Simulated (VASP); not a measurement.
# CoSn: cell size against the level of theory, part 5 of 6

Aim: relax CoSn at several levels and hold each cell against experiment. The start is a computed cell from the Materials Project.

VASP 6.6.1, plane waves and PAW; the level of theory is named at each step.

Still holding for the runs below: This run allows spin, but its moments start at zero, where symmetry between the spins tends to hold them, which is where the search above led. Its electron count is odd, so without a moment it is a metal by construction. The k-mesh is coarse for a metal.

So far. Step 8 (Relaxation with LDA): It ends with forces that vanish by symmetry and a pressure of -0.06 GPa. The conventional cell has a = 5.173 and c = 4.137 Å. Step 9 (Relaxation with PBEsol): It ends at 16.38 Å³/atom, -1.5 % from the start, with 0.01 GPa left. The conventional cell has a = 5.212 and c = 4.178 Å.

**10. Relaxation with PBE**

This step: PBE, zero-moment start; plane waves and PAW (Co, Sn_d) (VASP 6.6.1).

PBE, the usual starting point, adds the gradient of the density.

The input, INCAR:

```
SYSTEM = CoSn
PREC = Accurate
ENCUT = 520
EDIFF = 1E-06
NELM = 100
ISMEAR = -1
SIGMA = 0.05
LREAL = .FALSE.
ALGO = Normal
GGA = PE
NBANDS = 45
ISPIN = 2
MAGMOM = 0 0 0 -0 -0 -0
LASPH = .TRUE.
LMAXMIX = 4
LORBIT = 11
LWAVE = .FALSE.
LCHARG = .FALSE.
KPAR = 8
IBRION = 2
NSW = 60
ISIF = 3
EDIFFG = -0.01
```

The input, POSCAR:

```
CoSn
1.0
    5.2460399276      0.0000000000      0.0000000000
   -2.6230199638      4.5432038466      0.0000000000
    0.0000000000      0.0000000000      4.1875903000
Co Sn
3 3
Direct
    0.0000000000      0.5000000000      0.0000000000
    0.5000000000      0.5000000000      0.0000000000
    0.5000000000      0.0000000000      0.0000000000
    0.6666666700      0.3333333300      0.5000000000
    0.3333333300      0.6666666700      0.5000000000
    0.0000000000      0.0000000000      0.0000000000
```

The input, KPOINTS:

```
Automatic mesh
0
Gamma
4 4 5
0 0 0
```

PAW data sets: Co and Sn_d (PBE family, release 64).

Run with:

```
mpirun -np 8 vasp_std
```

The program printed:

```text
[banner, memory and clock lines left out]
running    8 mpi-ranks, on    1 nodes
[...]
[... a notice as in an earlier step ...]

 LDA part: xc-table for (Slater+PW92), standard interpolation
 POSCAR, INCAR and KPOINTS ok, starting setup
[...]
entering main loop
       N       E                     dE             d eps       ncg     rms          rms(c)
DAV:   1     0.696279564290E+03    0.69628E+03   -0.31171E+04  2176   0.244E+03
DAV:   2     0.741253420783E+02   -0.62215E+03   -0.60113E+03  2160   0.596E+02
DAV:   3    -0.302306995204E+02   -0.10436E+03   -0.10124E+03  2218   0.220E+02
DAV:   4    -0.356361138706E+02   -0.54054E+01   -0.53691E+01  2466   0.562E+01
[...]
DAV:  12    -0.332427849594E+02   -0.59857E-04   -0.21427E-04  2574   0.102E-01    0.249E-02
DAV:  13    -0.332427911856E+02   -0.62262E-05   -0.19164E-05  2539   0.358E-02    0.151E-02
DAV:  14    -0.332427912605E+02   -0.74820E-07   -0.26409E-06  2015   0.116E-02
   1 F= -.33242791E+02 E0= -.33223977E+02  d E =-.332428E+02  mag=     0.0000
[... from here on, the cycles between the ionic steps are left out ...]
   2 F= -.33239597E+02 E0= -.33219368E+02  d E =0.319411E-02  mag=    -0.0000
   3 F= -.33277699E+02 E0= -.33258203E+02  d E =-.349082E-01  mag=     0.0000
   4 F= -.33277691E+02 E0= -.33258180E+02  d E =-.349001E-01  mag=     0.0000
   5 F= -.33277903E+02 E0= -.33258218E+02  d E =-.211973E-03  mag=    -0.0000
   6 F= -.33277906E+02 E0= -.33258204E+02  d E =-.214942E-03  mag=    -0.0000
[...]
reached required accuracy - stopping structural energy minimisation
```

It took 72 s on 8 MPI ranks of Intel Xeon 6975P-C (Granite Rapids), shared host; peak memory 2.4 GiB.

OUTCAR, selected parts (step 10):

```text
  Total       -0.0322551     -0.0322551     -0.0319233      0.0000000      0.0000000      0.0000000
  in kB       -0.5029518     -0.5029518     -0.4977786      0.0000000      0.0000000      0.0000000
  external PRESSURE =      -0.5012274 kB  Pullay stress =       0.0000000 kB

 POSITION                                       TOTAL-FORCE (eV/Angst)
 -----------------------------------------------------------------------------------
      3.96703      2.29036      0.00000         0.000000      0.000000      0.000000
      1.32234      2.29036      0.00000         0.000000     -0.000000      0.000000
      2.64469      0.00000      0.00000         0.000000     -0.000000      0.000000
      2.64469      1.52691      2.12038         0.000000     -0.000000     -0.000000
     -0.00000      3.05382      2.12038        -0.000000      0.000000      0.000000
      5.28937      0.00000      0.00000         0.000000      0.000000      0.000000
 -----------------------------------------------------------------------------------
    total drift:                                0.000000     -0.000000     -0.000000

  FREE ENERGIE OF THE ION-ELECTRON SYSTEM (eV)
  ---------------------------------------------------
  free  energy   TOTEN  =       -33.2779062624 eV

  energy  without entropy=      -33.2385020240  energy(sigma->0) =      -33.25820414

 magnetization (x)
# of ion       s       p       d       tot
------------------------------------------
    1        0.000  -0.000   0.000   0.000
    2        0.000  -0.000   0.000   0.000
    3        0.000  -0.000   0.000   0.000
    4       -0.000  -0.000  -0.000  -0.000
    5       -0.000  -0.000  -0.000  -0.000
    6       -0.000  -0.000   0.000  -0.000
--------------------------------------------------
tot         -0.000  -0.000   0.000   0.000

[... 2 parts as in an earlier step ...]

[... 2 further parts left out ...]
[key lines of the parts left out:]
E-fermi :   9.6999
```

Step by step:

| step | energy less that of the first step (eV) | largest force (eV/Å) | pressure (GPa) | volume (Å³) |
| --- | --- | --- | --- | --- |
| 1 | 0.0000 | 0.0000 | 4.01 | 99.81 |
| 2 | 0.0032 | 0.0000 | -3.62 | 105.94 |
| 3 | -0.0349 | 0.0000 | 0.03 | 102.71 |
| 4 | -0.0349 | 0.0000 | -0.08 | 102.76 |
| 5 | -0.0351 | 0.0000 | -0.10 | 102.75 |
| 6 | -0.0351 | 0.0000 | -0.05 | 102.75 |

| conventional cell, symmetrised | before | after | change |
| --- | --- | --- | --- |
| a (Å) | 5.246 | 5.289 | +0.8 % |
| b (Å) | 5.246 | 5.289 | +0.8 % |
| c (Å) | 4.188 | 4.241 | +1.3 % |
| volume (Å³/atom) | 16.63 | 17.13 | +2.9 % |

The relaxed structure:

```
Co Sn
1.0
     5.28937    0.00000    0.00000
    -2.64469    4.58073    0.00000
     0.00000    0.00000    4.24076
Co Sn
3 3
Direct
  0.00000 0.50000 0.00000
  0.50000 0.50000 0.00000
  0.50000 0.00000 0.00000
  0.66667 0.33333 0.50000
  0.33333 0.66667 0.50000
  0.00000 0.00000 0.00000
```

It ends at 17.13 Å³/atom, +2.9 % from the start, with -0.05 GPa left. The conventional cell has a = 5.289 and c = 4.241 Å.

**11. Relaxation with r2SCAN**

This step: r2SCAN, zero-moment start; plane waves and PAW (Co, Sn_d) (VASP 6.6.1).

r2SCAN adds the kinetic-energy density, costs more than a GGA and is run with LASPH.

Edit INCAR of step 10 so:

```diff
@@ -9,3 +9,4 @@
 ALGO = Normal
-GGA = PE
+METAGGA = R2SCAN
+LASPH = .TRUE.
 NBANDS = 45
@@ -13,3 +14,2 @@
 MAGMOM = 0 0 0 -0 -0 -0
-LASPH = .TRUE.
 LMAXMIX = 4
```

POSCAR is that of step 10.

KPOINTS is that of step 10.

Run with:

```
mpirun -np 8 vasp_std
```

The program printed:

```text
[banner, memory and clock lines left out]
running    8 mpi-ranks, on    1 nodes
[...]
[... a notice as in an earlier step ...]

 [... a notice as in an earlier step ...]

 LDA part: xc-table for (None), standard interpolation
 POSCAR, INCAR and KPOINTS ok, starting setup
[...]
entering main loop
       N       E                     dE             d eps       ncg     rms          rms(c)
DAV:   1     0.626108627131E+03    0.62611E+03   -0.32028E+04  2176   0.251E+03
DAV:   2    -0.120132397643E+02   -0.63812E+03   -0.61616E+03  2160   0.609E+02
DAV:   3    -0.121230620009E+03   -0.10922E+03   -0.10604E+03  2213   0.229E+02
DAV:   4    -0.126965600451E+03   -0.57350E+01   -0.56977E+01  2471   0.586E+01
[...]
DAV:  12    -0.113685534588E+03   -0.81763E-04   -0.10442E-03  2728   0.286E-01    0.331E-02
DAV:  13    -0.113685544405E+03   -0.98174E-05   -0.98611E-05  2390   0.734E-02    0.241E-02
DAV:  14    -0.113685545364E+03   -0.95854E-06   -0.88649E-06  2518   0.243E-02
   1 F= -.11368555E+03 E0= -.11366955E+03  d E =-.113686E+03  mag=    -0.0003
[... from here on, the cycles between the ionic steps are left out ...]
   2 F= -.11368561E+03 E0= -.11366923E+03  d E =-.622781E-04  mag=    -0.0001
   3 F= -.11368569E+03 E0= -.11366950E+03  d E =-.144424E-03  mag=    -0.0001
   4 F= -.11368569E+03 E0= -.11366947E+03  d E =-.145106E-03  mag=    -0.0000
   5 F= -.11368574E+03 E0= -.11366925E+03  d E =-.450599E-04  mag=    -0.0000
   6 F= -.11368578E+03 E0= -.11366941E+03  d E =-.940510E-04  mag=    -0.0000
   7 F= -.11368579E+03 E0= -.11366940E+03  d E =-.957819E-04  mag=    -0.0000
   8 F= -.11368578E+03 E0= -.11366942E+03  d E =-.944175E-04  mag=    -0.0000
   9 F= -.11368581E+03 E0= -.11366950E+03  d E =-.218613E-04  mag=    -0.0000
 trial-energy change:   -0.000022  1 .order   -0.000017   -0.000026   -0.000008
 step:   0.7621(harm=  0.9579)  dis= 0.00000  next Energy=  -113.685807 (dE=-0.225E-04)
 reached required accuracy - stopping structural energy minimisation
```

The job ended after 3.1 min (8 MPI ranks; peak memory 2.7 GiB; 22 min of CPU time).

From OUTCAR (step 11):

```text
  Total       -0.0217527     -0.0217527     -0.0181591      0.0000000      0.0000000     -0.0000000
  in kB       -0.3492042     -0.3492042     -0.2915150      0.0000000      0.0000000     -0.0000000
  external PRESSURE =      -0.3299745 kB  Pullay stress =       0.0000000 kB

 POSITION                                       TOTAL-FORCE (eV/Angst)
 -----------------------------------------------------------------------------------
     -1.31045      2.26977      0.00000         0.000000     -0.000000      0.000000
      1.31045      2.26977      4.19420        -0.000000      0.000000      0.000000
      2.62091      0.00000      4.19420         0.000000     -0.000000      0.000000
      2.62091      1.51318      2.09710         0.000000     -0.000000     -0.000000
     -0.00000      3.02636      2.09710        -0.000000      0.000000      0.000000
     -2.62091      4.53955      0.00000         0.000000     -0.000000      0.000000
 -----------------------------------------------------------------------------------
    total drift:                                0.000000     -0.000000      0.000000

  FREE ENERGIE OF THE ION-ELECTRON SYSTEM (eV)
  ---------------------------------------------------
  free  energy   TOTEN  =      -113.6858067488 eV

  energy  without entropy=     -113.6531896940  energy(sigma->0) =     -113.66949822

 magnetization (x)
# of ion       s       p       d       tot
------------------------------------------
    1       -0.000  -0.000  -0.000  -0.000
    2       -0.000  -0.000  -0.000  -0.000
    3       -0.000  -0.000  -0.000  -0.000
    4        0.000   0.000  -0.000   0.000
    5        0.000   0.000  -0.000   0.000
    6        0.000   0.000   0.000   0.000
--------------------------------------------------
tot         -0.000   0.000  -0.000  -0.000

[... 2 parts as in an earlier step ...]

[... 2 further parts left out ...]
[key lines of the parts left out:]
E-fermi :   9.9776
```

The steps of the relaxation:

| step | energy less that of the first step (eV) | largest force (eV/Å) | pressure (GPa) | volume (Å³) |
| --- | --- | --- | --- | --- |
| 1 | 0.0000 | 0.0000 | 0.12 | 99.81 |
| 2 | -0.0001 | 0.0000 | -0.35 | 99.99 |
| 3 | -0.0001 | 0.0000 | -0.14 | 99.90 |
| 4 | -0.0001 | 0.0000 | -0.21 | 99.92 |
| 5 | -0.0002 | 0.0000 | 0.03 | 99.79 |
| 6 | -0.0002 | 0.0000 | -0.08 | 99.84 |
| 7 | -0.0002 | 0.0000 | -0.26 | 99.85 |
| 8 | -0.0002 | 0.0000 | -0.05 | 99.85 |
| 9 | -0.0003 | 0.0000 | -0.03 | 99.80 |

| conventional cell, symmetrised | before | after | change |
| --- | --- | --- | --- |
| a (Å) | 5.246 | 5.242 | -0.1 % |
| b (Å) | 5.246 | 5.242 | -0.1 % |
| c (Å) | 4.188 | 4.194 | +0.2 % |
| volume (Å³/atom) | 16.63 | 16.63 | -0.0 % |

Final coordinates:

```xyz
6
Lattice="5.2418 0.0000 0.0000 -2.6209 4.5395 0.0000 0.0000 0.0000 4.1942" Properties=species:S:1:pos:R:3 pbc="T T T"
Co   -1.3105    2.2698    0.0000
Co    1.3105    2.2698    0.0000
Co    2.6209    0.0000    0.0000
Sn    2.6209    1.5132    2.0971
Sn    0.0000    3.0264    2.0971
Sn    0.0000    0.0000    0.0000
```

It ends at 16.63 Å³/atom, under 0.05 % from the start, with -0.03 GPa left. The conventional cell has a = 5.242 and c = 4.194 Å.

**12. Relaxation with PBE + D3(BJ)**

This step: PBE with D3(BJ), zero-moment start; plane waves and PAW (Co, Sn_d) (VASP 6.6.1).

A dispersion term adds the long-range attraction that semilocal functionals lack. D3 with Becke-Johnson damping keeps a finite attraction at short range.

Edit INCAR of step 11 so:

```diff
@@ -9,4 +9,4 @@
 ALGO = Normal
-METAGGA = R2SCAN
-LASPH = .TRUE.
+GGA = PE
+IVDW = 12
 NBANDS = 45
@@ -14,2 +14,3 @@
 MAGMOM = 0 0 0 -0 -0 -0
+LASPH = .TRUE.
 LMAXMIX = 4
```

POSCAR is that of step 11.

KPOINTS is that of step 11.

Run with:

```
mpirun -np 8 vasp_std
```

The program printed:

```text
[... set-up lines as in an earlier step ...]
 entering main loop
       N       E                     dE             d eps       ncg     rms          rms(c)
[... 14 cycles as in an earlier step ...]
   1 F= -.35842601E+02 E0= -.35823786E+02  d E =-.358426E+02  mag=     0.0000
[...]
2 F= -.35843616E+02 E0= -.35824508E+02  d E =-.101583E-02  mag=     0.0000
[...]
3 F= -.35843698E+02 E0= -.35824644E+02  d E =-.109758E-02  mag=     0.0000
[...]
4 F= -.35843744E+02 E0= -.35824585E+02  d E =-.460343E-04  mag=     0.0000
 trial-energy change:   -0.000046  1 .order   -0.000032   -0.000128    0.000063
 step:   0.7205(harm=  0.6417)  dis= 0.00000  next Energy=   -35.843752 (dE=-0.537E-04)
 reached required accuracy - stopping structural energy minimisation
```

The job ended after 37 s (8 MPI ranks; peak memory 2.5 GiB; 4.9 min of CPU time).

Parts of OUTCAR (step 12):

```text
 Edisp (eV)   -2.61023

 Edisp (eV)   -2.60724

  Total      -0.02968    -0.02968    -0.05981     0.00000     0.00000    -0.00000
  in kB      -0.47783    -0.47783    -0.96277     0.00000     0.00000    -0.00000
  external pressure =       -0.64 kB  Pullay stress =        0.00 kB

 POSITION                                       TOTAL-FORCE (eV/Angst)
 -----------------------------------------------------------------------------------
      3.92514      2.26618      0.00000        -0.000000      0.000000      0.000000
      1.30838      2.26618     -0.00000        -0.000000     -0.000000      0.000000
      2.61676     -0.00000      0.00000        -0.000000     -0.000000      0.000000
      2.61676      1.51079      2.09804         0.000000      0.000000     -0.000000
     -0.00000      3.02158      2.09804        -0.000000     -0.000000      0.000000
      2.61676      4.53237     -0.00000        -0.000000      0.000000      0.000000
 -----------------------------------------------------------------------------------
    total drift:                               -0.000000      0.000000     -0.000000

  FREE ENERGIE OF THE ION-ELECTRON SYSTEM (eV)
  ---------------------------------------------------
  free  energy   TOTEN  =       -35.8437441296 eV

  energy  without entropy=      -35.8054267939  energy(sigma->0) =      -35.82458546

 magnetization (x)
# of ion       s       p       d       tot
------------------------------------------
    1        0.000   0.000   0.000   0.000
    2        0.000   0.000   0.000   0.000
    3        0.000   0.000   0.000   0.000
    4       -0.000  -0.000  -0.000  -0.000
    5       -0.000  -0.000  -0.000  -0.000
    6       -0.000  -0.000   0.000  -0.000
--------------------------------------------------
tot         -0.000  -0.000   0.000   0.000

[... 2 parts as in an earlier step ...]

[... 2 further parts left out ...]
[key lines of the parts left out:]
E-fermi :  10.1382
```

Dispersion corrections of this kind ignore metallic screening and tend to overbind metals.

It ends at 16.59 Å³/atom, -0.3 % from the start, with -0.06 GPa left. The conventional cell has a = 5.234 and c = 4.196 Å. Against plain PBE, the dispersion term moves a by -1.1 % and c by -1.1 %.

**13. Relaxation with r2SCAN + rVV10**

This step: r2SCAN with rVV10, zero-moment start; plane waves and PAW (Co, Sn_d) (VASP 6.6.1).

LUSE_VDW switches on a nonlocal correlation term for dispersion.

Edit INCAR of step 12 so:

```diff
@@ -9,4 +9,8 @@
 ALGO = Normal
-GGA = PE
-IVDW = 12
+METAGGA = R2SCAN
+LUSE_VDW = .TRUE.
+IVDW_NL = 2
+BPARAM = 11.95
+CPARAM = 0.0093
+LASPH = .TRUE.
 NBANDS = 45
@@ -14,3 +18,2 @@
 MAGMOM = 0 0 0 -0 -0 -0
-LASPH = .TRUE.
 LMAXMIX = 4
```

POSCAR is that of step 12.

KPOINTS is that of step 12.

Run with:

```
mpirun -np 8 vasp_std
```

The program printed:

```text
[banner, memory and clock lines left out]
running    8 mpi-ranks, on    1 nodes
[...]
[... a notice as in an earlier step ...]

|                                                                             |
|               ----> ADVICE to this user running VASP <----                  |
|                                                                             |
|     You have switched on vdW-DFT.                                           |
|     This routine was written and supplied by Jiri Klimes. We recommend      |
|     that you carefully read and cite the following publications:            |
|       J. Klimes, D.R. Bowler, A. Michelides                                 |
|          J. Phys.: Cond Matt. 22 022201 (2010)                              |
|       J. Klimes, D.R. Bowler, A. Michelides                                 |
|          Phys. Rev. B. 83, 195131 (2011)                                    |
|     and references therein.                                                 |
[...]
Total rVV10 correction in eV:      1.6336555    75.5905778
Total rVV10 correction in eV:      1.6336555    75.5905778
Total rVV10 correction in eV:      1.6336555    75.5905778
Total rVV10 correction in eV:      1.6336181    75.5905778
Total rVV10 correction in eV:      1.6336181    75.5905778
Total rVV10 correction in eV:      1.6336181    75.5905778
Total rVV10 correction in eV:      1.6336181    75.5905778
Total rVV10 correction in eV:      1.6336181    75.5905778
Total rVV10 correction in eV:      1.6336181    75.5905778
Total rVV10 correction in eV:      1.6336181    75.5905778
Total rVV10 correction in eV:      1.6336181    75.5905778
   1 F= -.11205107E+03 E0= -.11203498E+03  d E =-.112051E+03  mag=    -0.0003
[... from here on, the cycles between the ionic steps are left out ...]
   2 F= -.11205102E+03 E0= -.11203497E+03  d E =0.426023E-04  mag=    -0.0001
   3 F= -.11205510E+03 E0= -.11203904E+03  d E =-.403698E-02  mag=    -0.0000
   4 F= -.11205510E+03 E0= -.11203904E+03  d E =-.403841E-02  mag=    -0.0000
   5 F= -.11205516E+03 E0= -.11203895E+03  d E =-.609224E-04  mag=    -0.0000
 trial-energy change:   -0.000061  1 .order   -0.000062   -0.000113   -0.000012
 step:   1.0036(harm=  1.0036)  dis= 0.00000  next Energy=  -112.055167 (dE=-0.630E-04)
 reached required accuracy - stopping structural energy minimisation
```

It took 5.1 min on 8 MPI ranks; peak memory 4.1 GiB; 40 min of CPU time.

From OUTCAR (step 13):

```text
  Total       -0.0006452     -0.0006452      0.0145867     -0.0000000     -0.0000000      0.0000000
  in kB       -0.0104529     -0.0104529      0.2363073     -0.0000000     -0.0000000      0.0000000
  external PRESSURE =       0.0718005 kB  Pullay stress =       0.0000000 kB

 POSITION                                       TOTAL-FORCE (eV/Angst)
 -----------------------------------------------------------------------------------
      3.91946      2.26290      4.18148         0.000000      0.000000      0.000000
      1.30649      2.26290     -0.00000         0.000000     -0.000000      0.000000
      2.61297     -0.00000     -0.00000         0.000000     -0.000000      0.000000
      2.61297      1.50860      2.09074         0.000000     -0.000000      0.000000
     -0.00000      3.01720      2.09074        -0.000000      0.000000     -0.000000
      2.61297      4.52580      4.18148         0.000000      0.000000      0.000000
 -----------------------------------------------------------------------------------
    total drift:                               -0.000000      0.000000     -0.000000

  FREE ENERGIE OF THE ION-ELECTRON SYSTEM (eV)
  ---------------------------------------------------
  free  energy   TOTEN  =      -112.0551645046 eV

  energy  without entropy=     -112.0227453227  energy(sigma->0) =     -112.03895491

[... 3 parts as in an earlier step ...]

[... 2 further parts left out ...]
[key lines of the parts left out:]
E-fermi :  10.0831
```

It ends at 16.48 Å³/atom, -0.9 % from the start, with 0.01 GPa left. The conventional cell has a = 5.226 and c = 4.181 Å. Against plain r2SCAN, the dispersion term moves a by -0.3 % and c by -0.3 %.

(Continued in part 6 of 6.)

[Lines on the potential files, build, host, timing and source positions are cut from VASP's logs without a mark.]

[Logs are printed without paths, hosts, clocks, repeated set-up lines and the standing remarks that a program may print on its own settings, such as how far it seeks lower states.]

[Hosts, paths, dates, database ids (printed as entryN), source tags and the programs' standing remarks are cut or masked in the printed files.]

[A measured line is paired with the nearest computed mode of its activity, which favours agreement.]

[In band tables of VASP the shares of atoms and orbitals are scaled to a sum of 1 inside the atoms' spheres.]
